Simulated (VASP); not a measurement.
All values below come from PBE GGA, VASP's PBE PAW potentials (set 64) (plane waves; VASP).

VASP input:

File KPOINTS:
```
Automatic
0
G
 8 8 8
```

**INCAR**
```
SYSTEM = EuO
PREC = Accurate; ENCUT = 520; LREAL = .False.
LASPH = .True.
EDIFF = 1E-6; NELM = 100; ALGO = Normal
LMAXMIX = 6
ISMEAR = 0; SIGMA = 0.05
GGA = PE
IBRION = 2; NSW = 60; ISIF = 3
EDIFFG = -0.01
LWAVE = .False.; LCHARG = .False.
```

POSCAR:
```
EuO
1.0
  0.0000000000   2.5700000000   2.5700000000
  2.5700000000   0.0000000000   2.5700000000
  2.5700000000   2.5700000000   0.0000000000
Eu O
1 1
direct
  0.0000000000   0.0000000000   0.0000000000
  0.5000000000   0.5000000000   0.5000000000
```

POTCAR, in this order: Eu_2 O (PBE.64 set). Program: vasp_std.

The run wrote:

File OSZICAR:
```
       N       E                     dE             d eps       ncg     rms          rms(c)
DAV:   1     0.101662522890E+03    0.10166E+03   -0.63639E+03   654   0.121E+03
DAV:   2    -0.480578843484E+01   -0.10647E+03   -0.10032E+03   973   0.345E+02
DAV:   3    -0.149020969857E+02   -0.10096E+02   -0.99806E+01   998   0.100E+02
DAV:   4    -0.150564180915E+02   -0.15432E+00   -0.15396E+00  1002   0.112E+01
DAV:   5    -0.150575643444E+02   -0.11463E-02   -0.11459E-02   956   0.833E-01    0.137E+01
DAV:   6    -0.132538345953E+02    0.18037E+01   -0.13899E+01  1000   0.286E+01    0.141E+01
DAV:   7    -0.131250886152E+02    0.12875E+00   -0.71460E-01  1000   0.756E+00    0.834E+00
DAV:   8    -0.131325321400E+02   -0.74435E-02   -0.85221E-02   976   0.397E+00    0.675E-01
DAV:   9    -0.131321303750E+02    0.40177E-03   -0.29809E-03   843   0.580E-01    0.104E-01
DAV:  10    -0.131326433879E+02   -0.51301E-03   -0.65059E-04   941   0.289E-01    0.953E-02
DAV:  11    -0.131326694153E+02   -0.26027E-04   -0.65885E-05  1002   0.104E-01    0.293E-02
DAV:  12    -0.131326748230E+02   -0.54077E-05   -0.94895E-06   724   0.278E-02    0.215E-03
DAV:  13    -0.131326749394E+02   -0.11635E-06   -0.13901E-07   555   0.456E-03
   1 F= -.13132675E+02 E0= -.13132675E+02  d E =-.131327E+02
       N       E                     dE             d eps       ncg     rms          rms(c)
DAV:   1    -0.146286373001E+02   -0.14960E+01   -0.27842E+01   857   0.576E+01    0.129E+01
DAV:   2    -0.134858839000E+02    0.11428E+01   -0.81054E+00   957   0.221E+01    0.259E+00
DAV:   3    -0.132751520919E+02    0.21073E+00   -0.71749E-01   988   0.980E+00    0.218E+00
DAV:   4    -0.132089710303E+02    0.66181E-01   -0.15275E-01   971   0.599E+00    0.117E+00
DAV:   5    -0.132083504741E+02    0.62056E-03   -0.26759E-02   973   0.153E+00    0.242E-01
DAV:   6    -0.132076553546E+02    0.69512E-03   -0.54669E-03  1010   0.793E-01    0.400E-02
DAV:   7    -0.132076651559E+02   -0.98012E-05   -0.14528E-04   818   0.132E-01    0.194E-02
DAV:   8    -0.132076654887E+02   -0.33288E-06   -0.86137E-06   797   0.408E-02
   2 F= -.13207665E+02 E0= -.13207665E+02  d E =-.749905E-01
       N       E                     dE             d eps       ncg     rms          rms(c)
DAV:   1    -0.133338544735E+02   -0.12619E+00   -0.21311E+00   877   0.156E+01    0.360E+00
DAV:   2    -0.132437076731E+02    0.90147E-01   -0.60124E-01   936   0.621E+00    0.729E-01
DAV:   3    -0.132288065201E+02    0.14901E-01   -0.59129E-02   976   0.282E+00    0.726E-01
DAV:   4    -0.132237334922E+02    0.50730E-02   -0.11810E-02   964   0.154E+00    0.278E-01
DAV:   5    -0.132236988227E+02    0.34669E-04   -0.45596E-04   808   0.219E-01    0.751E-02
DAV:   6    -0.132236927815E+02    0.60412E-05   -0.31679E-05   984   0.706E-02    0.103E-02
DAV:   7    -0.132236929154E+02   -0.13387E-06   -0.34973E-06   816   0.188E-02
   3 F= -.13223693E+02 E0= -.13223693E+02  d E =-.910180E-01
```

**OUTCAR**
```
------------------------ aborting loop because EDIFF is reached ----------------------------------------
  FORCE on cell =-STRESS in cart. coord.  units (eV):
  Direction    XX          YY          ZZ          XY          YZ          ZX
  --------------------------------------------------------------------------------------
  Total        0.0045992      0.0045992      0.0045992     -0.0000000     -0.0000000     -0.0000000
  in kB        0.2389737      0.2389737      0.2389737     -0.0000000     -0.0000000     -0.0000000
  external PRESSURE =       0.2389737 kB  Pullay stress =       0.0000000 kB
  volume of cell :       30.84
      direct lattice vectors                 reciprocal lattice vectors
     0.000000000  2.488884237  2.488884237    -0.200893233  0.200893233  0.200893233
     2.488884237 -0.000000000  2.488884237     0.200893233 -0.200893233  0.200893233
     2.488884237  2.488884237  0.000000000     0.200893233  0.200893233 -0.200893233
  FREE ENERGIE OF THE ION-ELECTRON SYSTEM (eV)
  ---------------------------------------------------
  free  energy   TOTEN  =       -13.2236929154 eV

  energy  without entropy=      -13.2236929154  energy(sigma->0) =      -13.22369292

 reached required accuracy - stopping structural energy minimisation
```
(Selected blocks of OUTCAR.)

### CONTCAR
```
EuO
   1.00000000000000
     0.0000000000000000    2.4888842369810922    2.4888842369810922
     2.4888842369810922   -0.0000000000000000    2.4888842369810922
     2.4888842369810922    2.4888842369810922    0.0000000000000000
  Eu              O
     1     1
Direct
     0.0000000000000000    0.0000000000000000    0.0000000000000000
     0.5000000000000000    0.5000000000000000    0.5000000000000000
```

The 4f electrons are frozen in the core of the lanthanide potential, so 4f levels, which can set the real gap, and their magnetism are missing. Energy and stress use the plane-wave basis of the starting cell.

The compound is EuO in the rock salt structure. This run relaxes it. Symmetry was kept, so distortions that lower it aren't found.
